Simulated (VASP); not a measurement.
```
Sr
1.0
   -3.70520     3.70520     2.01708
    3.70520    -3.70520     2.01708
    3.70520     3.70520    -2.01708
Sr
2
Direct
  0.75000   0.25000   0.50000
  0.00000   0.00000   0.00000
```

Method: r2SCAN meta-GGA, VASP's PBE PAW potentials (set 64) (plane waves; VASP). Numerical set-up: 400 eV cut-off, 12×12×12 Γ-centred mesh, tetrahedra with Blöchl corrections, potentials Sr_sv.

### Question
Tabulate the total density of states (states/eV per cell) against energy (eV; zero at the valence-band maximum or, without a gap, the Fermi level).

### Answer

```
E (eV) | DOS (states/eV)
    -9.96 |  0.00
    -9.57 |  0.00
    -9.29 |  0.00
    -8.91 |  0.00
    -8.62 |  0.00
    -8.24 |  0.00
    -7.86 |  0.00
    -7.58 |  0.00
    -7.20 |  0.00
    -6.82 |  0.00
    -6.53 |  0.00
    -6.15 |  0.00
    -5.87 |  0.00
    -5.48 |  0.00
    -5.10 |  0.00
    -4.82 |  0.00
    -4.44 |  0.00
    -4.15 |  0.00
    -3.77 |  0.00
    -3.39 | # 0.20
    -3.10 | ## 0.35
    -2.73 | ### 0.50
    -2.34 | ### 0.65
    -2.06 | #### 0.82
    -1.68 | ##### 0.91
    -1.39 | ###### 1.12
    -1.01 | ######## 1.52
    -0.63 | ######### 1.80
    -0.35 | ############ 2.24
     0.04 | ################### 3.61
     0.32 | ########### 2.22
     0.70 | ############# 2.56
     1.08 | ############### 2.84
     1.37 | ################ 3.16
     1.75 | ######################## 4.58
     2.13 | ############################## 5.78
```
The table stops where the 14 computed bands run out. Higher bands are missing, so the last rows may be too low, and no gap follows above them.
Within 2 eV below the Fermi level the largest weight inside VASP's projection spheres is Sr d, then Sr s.

The structure was generated: Sr was put into the beta-Sn type (I4_1/amd), which need not be its known phase. It was relaxed first, which changed the volume by -6 %.
